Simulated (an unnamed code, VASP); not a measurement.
# Cross-check of AgCl between VASP and the unnamed code, part 3 of 3

Wanted: the spread between two codes on one cell, functional and k mesh. The cell is taken from a series of runs on this material, whose earlier steps may have relaxed, scaled, displaced or heated it; both programs get it as it stands.

VASP 6.6.1 and the unnamed code.

So far: The structure; VASP: zone-centre phonons, LDA.

### Step 3. The unnamed code: zone-centre phonons, LDA

Level of this step: the unnamed code beside VASP: Kohn-Sham DFT, plane waves, LDA (unnamed code).

The unnamed code runs on its PAW soft_1 files.

The same cell, functional (in two slightly different forms) and mesh now go to the unnamed code, which takes its cutoff from its data sets.

input.yaml reads:

```yaml
crystal:
  lattice:
    - [2.6835720049, 2.6835720049, 0.0]
    - [-5.0661185101, 5.0661185101, 0.0]
    - [0.0, 0.0, 31.138867113]
  atoms:
    - { symbol: Ag, position: [0.1062431911, 0.0234690764, 0.2290836681] }
    - { symbol: Ag, position: [-0.1062431911, 0.5234690764, 0.2290836681] }
    - { symbol: Ag, position: [0.6062431911, 0.2265309236, 0.2775179351] }
    - { symbol: Ag, position: [0.3937568089, 0.7265309236, 0.2775179351] }
    - { symbol: Cl, position: [0.3606572369, 0.3113772733, 0.1991807103] }
    - { symbol: Cl, position: [0.6393427631, 0.8113772733, 0.1991807103] }
    - { symbol: Cl, position: [0.1393427631, 0.4386227267, 0.3074208929] }
    - { symbol: Cl, position: [-0.1393427631, -0.0613772733, 0.3074208929] }
  periodic: [true, true, false]
kpoints:
  mp_grid: { grid: [6, 4, 1] }
hamiltonian:
  xc: lda
  pseudopotentials: { kind: paw, paw: { folder: soft_1 }, xc_functional: pbe }
scf:
  occupations: { method: fixed }
output:
  eigenvalues: true
phonons:
  method: dfpt
  dielectric: true
```

On the command line:

```bash
dft run input.yaml --threads 8 --pin off --max-ram 16384MiB --backend cpu --events-out ev --progress --plain --runs-dir out
```

Numbers of over 12 decimals in the logs are rounded to 6 here.

Output:

```text
Warning: phonons.dielectric: true without phonons.rigid_motions: the static dielectric tensor ε⁰ will be withheld (ε∞, Z* and the rows of modes are given); for a crystal or a slab, whose only rigid motions are the translations, set phonons.rigid_motions: translations
Warning: crystal.symmetry: narrowed to the stabiliser of the run's FFT grids — unitary ops 4 → 2. A phonons.method: dfpt run fills in the rows of the dynamical matrix that it does not solve by its symmetry operations, which is exact only for operations that map its FFT grids onto themselves: filled in by any other, the frequencies could depend on the order in which like atoms are typed, or, by more than the grids' own error, on where the crystal sits among the grids' points. Excluded: 2 operations. The run can therefore solve more perturbations, solve them on more k-points, or both, and cost more. [rest of the remark cut]
Engine: dft, aarch64-unknown-linux-gnu
Pseudopotentials: kind: paw
Pseudopotential: Ag, paw, valence charge 19, recommended cutoff 420 eV (normal), soft_1/Ag.paw
Pseudopotential: Cl, paw, valence charge 7, recommended cutoff 420 eV (normal), soft_1/Cl.paw
Functional definition: SPW92
  exchange = slater_x
  correlation = pw_c
Crystal: 8 atoms, lattice volume = 846.684 Å³
Basis set: ecut = 420 eV, 16599 PW (Γ), exchange–correlation on 54×96×432 points (8 copies of the dense FFT grid, shifted against one another)
Bands: 63, of which v1, the nominal top of the filled ones, is band 52 counted from 1 (51 counted from 0)
Symmetry: 4 space group operations
k-points: 14 of 24 (irreducible under 1 space group operation, time reversal used)
Non-local potential: Ag, projectors of the file, l = 0: 3, l = 1: 2, l = 2: 2, l = 3: 1
Non-local potential: Cl, projectors of the file, l = 0: 2, l = 1: 2, l = 2: 1
PAW form: soft (Blöchl's): semilocal exchange-correlation on the pseudo side does not see the compensation charge
PAW frozen core: Ag, regenerated for the run's functional, and the local potential with it (the file was generated under x = pbe(κ = 0.804, μ = 0.219515), c = pbe(β = 0.066725))
PAW frozen core: Cl, regenerated for the run's functional, and the local potential with it (the file was generated under x = pbe(κ = 0.804, μ = 0.219515), c = pbe(β = 0.066725))
PAW one-centre angular grid: Ag, 590 points (default); XC on 64 Gauss nodes
PAW one-centre angular grid: Cl, 110 points (default); XC on 64 Gauss nodes
Initial density: superposition of atomic densities (neutral atoms: chi_scale 0, normalization atom)
Initial wavefunctions: pseudopotential atomic-orbital guess
Functional: x = slater, c = lda
SCF iter   1: F=—  HF=-34012.761027 eV  |F-HF|=—  |Δ(HF+E_count)|=         —  Δρ=1.84e-2  dr2=4.54e0  ethr=3.10e-3  ⟨swp⟩=8.6  Hψ=4218  notcnv=0  defer=125
preconditioner: auto → Resta (q_TF=auto, 1.924 Å⁻¹)  ε∞=2.2  [insulator: Δε(μ)=1.352 eV  Ē_g=10.008 eV  n_scr=104 (ndim 8)  ℏωp=10.8 eV  f_vac=0.785  ε∞_Penn≈2.2  vacuum switching on, ρ_ref=7.3e-3 e/Å³]
[...]
SCF 1 converged in 11 iterations: F = -34011.476307 eV  dr2 = 3.24e-12
  greatest PAW one-centre occupation: 1.001 electrons in one spin orbital (limit 2), on the Ag atom at site 3 (counted from 0), in its partial waves of l = 0
NSCF: frozen V_eff on 12 k-points
NSCF: frozen V_eff on 12 k-points
DFPT response loops at q = (0, 0, 0) (fractional): preconditioner auto → none (the input reference at scf.mixing.eps_inf says where Resta's filter doesn't serve); β = 0.50; Anderson in place of MSR1
DFPT response loops at Γ: preconditioner auto → none (the input reference at scf.mixing.eps_inf says where Resta's filter doesn't serve); β = 0.50; Broyden in place of MSR1
── the response to a field inside a basis, on 6×4×1 k-points: an SCF that follows is theirs, and a resumed run solves both again ──
Bands: 53, of which v1, the nominal top of the filled ones, is band 52 counted from 1 (51 counted from 0)
k-points: 6 of 24 (irreducible under 2 space group operations, time reversal used)
Initial density: handed on by an earlier stage of this run
Initial wavefunctions: pseudopotential atomic-orbital guess (no wavefunctions were taken with the density)
Eigensolver: Dense (6 Hₖ)
SCF iter   1: F=—  HF=-34011.246789 eV  |F-HF|=—  |Δ(HF+E_count)|=         —  Δρ=4.69e-4  dr2=6.91e-4  ethr=1.00e-1
preconditioner: auto → Resta (q_TF=auto, 1.924 Å⁻¹)  ε∞=3.5  [insulator: Δε(μ)=1.908 eV  Ē_g=6.799 eV  n_scr=104 (ndim 8)  ℏωp=10.8 eV  f_vac=0.789  ε∞_Penn≈3.5  vacuum switching on, ρ_ref=3.4e-3 e/Å³]
SCF iter   2: F=—  HF=-34011.246547 eV  |F-HF|=—  |Δ(HF+E_count)|=   2.43e-4  Δρ=1.77e-4  dr2=1.31e-4  ethr=6.65e-7
SCF iter   3: F=—  HF=-34011.246529 eV  |F-HF|=—  |Δ(HF+E_count)|=   1.76e-5  Δρ=8.46e-5  dr2=2.24e-5  ethr=1.26e-7
SCF iter   4: F=—  HF=-34011.246526 eV  |F-HF|=—  |Δ(HF+E_count)|=   2.98e-6  Δρ=1.24e-5  dr2=1.22e-6  ethr=2.15e-8
SCF iter   5: F=-34011.246526 eV  HF=-34011.246526 eV  |F-HF|=2.63e-8  |Δ(HF+E_count)|=   1.48e-7  Δρ=2.67e-6  dr2=7.61e-8  ethr=1.18e-9
SCF 1 converged in 5 iterations: F = -34011.246526 eV  dr2 = 7.61e-8
DFPT response loops at Γ: mixed as the last ones told, above
SCF converged after 11 iterations
Free energy (F): -34011.476307 eV
Harris-Foulkes:  -34011.476307 eV  (|F-HF|=5.82e-11)
Internal energy: -34011.476307 eV  (E = F + TS)
E sigma→0 (E₀):  -34011.476307 eV
Fermi energy:    -6.646004 eV
--- Per-component energies (eV) ---
  E_band       = -2995.165325
  E_kinetic    = 2485.267914
  E_local      = -242865.783232  (includes V_loc(G=0)·N_el)
  E_nonlocal   = 293.812173
  E_hartree    = 120193.287565
  E_xc         = -1052.341276
  E_vxc        = -1261.941267  (∫ρ·V_xc dr)
  E_paw        = -17801.155034  (= ΣΔE_a)
  E_vpaw       = -2033.097596  (= ΣTr[D̂ρ^β])
  E_aug_tail   = 0.001876  (compensation charges beyond the density's cutoff)
  E_ewald      = 104731.772509
  E_core_change = 3.661199  (= ΣΔE_core)
  E_smearing   = -0.000000  (= −TS)
  E_closure    = -0.000000  (closes the sum)
  Σ components = -34011.476307   (vs F -34011.476307, Δ=0.00e0)
--- Band table (eV; the first three rows and the last of 14) ---
  k-point 0: bands = [... 48 lower, -7.2460, -6.9909, -6.9743, -6.6460, -4.9781, -3.0654, -2.9514, -2.7055, ... 7 higher]
  k-point 1: bands = [... 48 lower, -7.3379, -7.1909, -6.9868, -6.7553, -4.6657, -3.5460, -2.4802, -1.9895, ... 7 higher]
  k-point 2: bands = [... 48 lower, -7.3937, -7.3937, -6.8850, -6.8850, -4.0867, -4.0867, -1.5645, -1.5645, ... 7 higher]
  k-point 13: bands = [... 48 lower, -7.4314, -7.4314, -6.8196, -6.8196, -2.7991, -2.7991, -2.6056, -2.6056, ... 7 higher]
  ° read free of the cell's end (the report's vacuum.weakly_bound_levels)
--- Phonons (Γ-DFPT): 12 representative perturbations + reference (Σ response iterations 84) ---
  ASR residual: 2.764e-5 → 0.000e0 eV/Å²; symmetrization residual: 1.217e-5 eV/Å²
  The last average, over the group as it would stand without the narrowing to the FFT grids, took up to 2.516e-7 eV/Å² of the zone centre's force constants
  ASR residual per site (eV/Å²): 2.74e-5 2.74e-5 2.76e-5 2.76e-5 8.84e-6 8.84e-6 8.87e-6 8.87e-6
  Γ frequencies (cm⁻¹): 0.00 0.00 0.00 24.31 37.35 51.55 71.58 76.18 76.81 78.48 82.27 90.87 129.85 133.75 139.75 141.41 168.61 186.55 196.96 204.13 209.64 214.37 241.52 245.65
  ε∞ (high-frequency dielectric tensor):
        1.854356    -0.014389     0.002941
       -0.014389     1.854356    -0.002941
        0.002941    -0.002941     1.148866
  α∞ (the layer's polarisability for a field applied outside it; Å, Gaussian; ε∞ is over the cell's 31.139 Å):
        2.117053    -0.035656     0.007288
       -0.035656     2.117053    -0.007288
        0.007288    -0.007288     0.368884
  ε⁰ (static dielectric tensor): not given — the deck does not say what the cell's rigid motions are, and on a molecule in a box or a wire the rigid rotations would enter the sum over the modes at Γ. For a crystal or a slab, whose only rigid motions are the translations, set phonons.rigid_motions: translations.
  Born effective charges Z* (e; rows j = field, columns β = displacement):
    site 0:
         1.11244    0.02631   -0.11520
        -0.05807    1.37383   -0.15379
        -0.00668   -0.02563    0.20779
    site 1:
         1.37383   -0.05807    0.15379
         0.02631    1.11244    0.11520
         0.02563    0.00668    0.20779
    site 2:
         1.37383   -0.05807    0.15379
         0.02631    1.11244    0.11520
         0.02563    0.00668    0.20779
    site 3:
         1.11244    0.02631   -0.11520
        -0.05807    1.37383   -0.15379
        -0.00668   -0.02563    0.20779
    site 4:
        -1.18958    0.09328   -0.11645
        -0.06152   -1.29669   -0.07786
        -0.00616    0.01278   -0.20779
    site 5:
        -1.29669   -0.06152    0.07786
         0.09328   -1.18958    0.11645
        -0.01278    0.00616   -0.20779
    site 6:
[...]
site 7:
[...]
Z* charge neutrality: 9.295e-3 e pre-enforcement
  solved inside a basis spanned on kpoints, on 6×4×1 k-points, its susceptibility summed on 10×6×1: ε∞ is read to err by 3.8e-3, Z* by 2.4e-2 e (field_mesh: kpoints solves on kpoints); Z* is corrected for what the basis lacks
  optical modes at Γ without the LO–TO term, one row a degenerate level:
      ω (cm⁻¹)  modes    IR ((D/Å)²/amu)
[...]
168.61      1             0.3188
        186.55      1             1.0851
        196.96      1             0.0000
        204.13      1             0.0000
        209.64      1             0.0000
        214.37      1             3.3860
        241.52      1             0.0000
        245.65      1             0.3362
```

Run time: 6.4 min. Hardware: 8 threads of Arm Neoverse V1, shared host; peak memory 8 GiB.

### Step 4. Differences

Known differences besides the potentials themselves: fixed occupations in the unnamed code, narrow Gaussian smearing in VASP; the unnamed code cuts the interaction across the vacuum, VASP repeats the sheet without a dipole correction; VASP's response is taken on the typed mesh, the unnamed code refines its own for the field response alone; the data sets hold 104 valence electrons in the unnamed code (on its PAW soft_1 files) and 72 in VASP; the cutoff is 420 eV in the unnamed code and 500 eV in VASP; VASP's log shows a relativistic correction to its local exchange, the unnamed code's none. Total energies have different zeros and are not compared.

Compared:

```csv
quantity,unnamed code,VASP,difference
optical mode 1 (cm⁻¹),24.3,22.7,+1.6
optical mode 2 (cm⁻¹),37.4,36.9,+0.4
optical mode 3 (cm⁻¹),51.5,51.0,+1.06 %
optical mode 4 (cm⁻¹),71.6,71.2,+0.54 %
optical mode 5 (cm⁻¹),76.2,76.1,+0.07 %
optical mode 6 (cm⁻¹),76.8,76.4,+0.59 %
optical mode 7 (cm⁻¹),78.5,78.9,-0.57 %
optical mode 8 (cm⁻¹),82.3,82.4,-0.16 %
optical mode 9 (cm⁻¹),90.9,91.2,-0.38 %
optical mode 10 (cm⁻¹),129.8,129.8,+0.06 %
optical mode 11 (cm⁻¹),133.8,133.3,+0.34 %
optical mode 12 (cm⁻¹),139.8,139.8,-0.01 %
optical mode 13 (cm⁻¹),141.4,141.1,+0.21 %
optical mode 14 (cm⁻¹),168.6,168.0,+0.36 %
optical mode 15 (cm⁻¹),186.6,186.8,-0.15 %
optical mode 16 (cm⁻¹),197.0,196.6,+0.18 %
optical mode 17 (cm⁻¹),204.1,204.3,-0.10 %
optical mode 18 (cm⁻¹),209.6,210.0,-0.16 %
optical mode 19 (cm⁻¹),214.4,214.1,+0.13 %
optical mode 20 (cm⁻¹),241.5,242.0,-0.19 %
optical mode 21 (cm⁻¹),245.7,245.9,-0.10 %
```

Not compared: the dielectric constant (it scales with the vacuum, whose height the programs need not share). Modes are paired by rising frequency, not by their patterns, so a pair may set unlike modes beside each other; they are those without the splitting of longitudinal modes. Where the cell holds vacuum, a pressure given here is an average over it and none of the material.

### Step 5. Results

| Item | Value |
| --- | --- |
| r.m.s. difference of the optical zone-centre modes, each program's sorted by frequency (zone-centre phonons, LDA) | 0.50 cm⁻¹ |
| difference in optical mode 3 (zone-centre phonons, LDA) | +1.1 % |

What this shows: The r.m.s. difference of the optical zone-centre modes, each program's sorted by frequency is 0.50 cm⁻¹ (zone-centre phonons, LDA). The data sets hold unlike numbers of valence electrons (104 in the unnamed code and 72 in VASP), so part of the differences may come from the potentials. Among the rows given in per cent, the largest difference of the zone-centre phonons, LDA pair is in optical mode 3, +1.1 %. Such differences can come from data sets, numerical settings and the points named under the comparisons, not from the functional's error against experiment.

[Lines on the potential files, build, host, timing and source positions are cut from VASP's logs without a mark.]

[Logs are printed without paths, hosts, clocks, repeated set-up lines and the standing remarks that a program may print on its own settings, such as how far it seeks lower states.]

[Hosts, paths, dates, database ids (printed as entryN), source tags and the programs' standing remarks are cut or masked in the printed files.]

[VASP runs that did not converge can be left out without a line of their own.]
